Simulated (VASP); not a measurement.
Input for VASP

**INCAR**
```
ALGO=Normal
EDIFF=1E-6
ENCUT=400
GGA=PE
ISIF=2
ISMEAR=0
LASPH=T
LCHARG=F
LREAL=F
LWAVE=F
NELM=100
PREC=Accurate
SIGMA=0.2
SYSTEM=BeO
```

**POSCAR**
```
BeO
1
    2.7173110000     0.0000000000     0.0000000000
   -1.3586560000     2.3532610000     0.0000000000
    0.0000000000     0.0000000000     8.8957810000
Be O
4 4
Direct
 -0.0288490000  -0.0350210000  -0.0047900000
  0.0215510000   0.0263070000   0.5008490000
  0.6623490000   0.3500370000   0.7491600000
  0.3431190000   0.6904530000   0.2580680000
  0.0280850000   0.0013310000   0.8165600000
 -0.0171240000  -0.0062180000   0.3030990000
  0.6559890000   0.3163280000   0.5675180000
  0.3348790000   0.6567830000   0.0607960000
```

KPOINTS:
```
kpoints
0
G
14 14 4
```

POTCAR, in this order: Be O (PBE.64 set). Program: vasp_std.

Task: Write an equivalent input for Quantum ESPRESSO's pw.x.

Result: One equivalent input (not run):
```
&CONTROL
  calculation = 'scf'
  pseudo_dir = './pseudo'
  outdir = './out'
  tprnfor = .true.
  tstress = .true.
/
&SYSTEM
  ibrav = 0
  nat = 8
  ntyp = 2
  ecutwfc = 88
  occupations = 'smearing'
  smearing = 'gaussian'
  degauss = 0.0147
  input_dft = 'pbe'
/
&ELECTRONS
  conv_thr = 7.3e-08
  electron_maxstep = 100
/
ATOMIC_SPECIES
  Be 9.012 Be.upf
  O 15.999 O.upf
CELL_PARAMETERS angstrom
     2.7173110    0.0000000    0.0000000
    -1.3586560    2.3532610    0.0000000
     0.0000000    0.0000000    8.8957810
ATOMIC_POSITIONS crystal
  Be  -0.0288490 -0.0350210 -0.0047900
  Be   0.0215510  0.0263070  0.5008490
  Be   0.6623490  0.3500370  0.7491600
  Be   0.3431190  0.6904530  0.2580680
  O    0.0280850  0.0013310  0.8165600
  O   -0.0171240 -0.0062180  0.3030990
  O    0.6559890  0.3163280  0.5675180
  O    0.3348790  0.6567830  0.0607960
K_POINTS automatic
  14 14 4 0 0 0
```
The two are equivalent in intent, not identical: the potentials are each code's own (VASP's PAW set, PseudoDojo norm-conserving files in pw.x), so ENCUT and ecutwfc are chosen apart and not converted; conv_thr bounds pw.x's estimated SCF error, while EDIFF bounds the energy change between steps.

The structure was generated: BeO was put into an ordered model structure, which need not be its known phase. The cell was not relaxed at this level, atoms are displaced from their ideal sites.
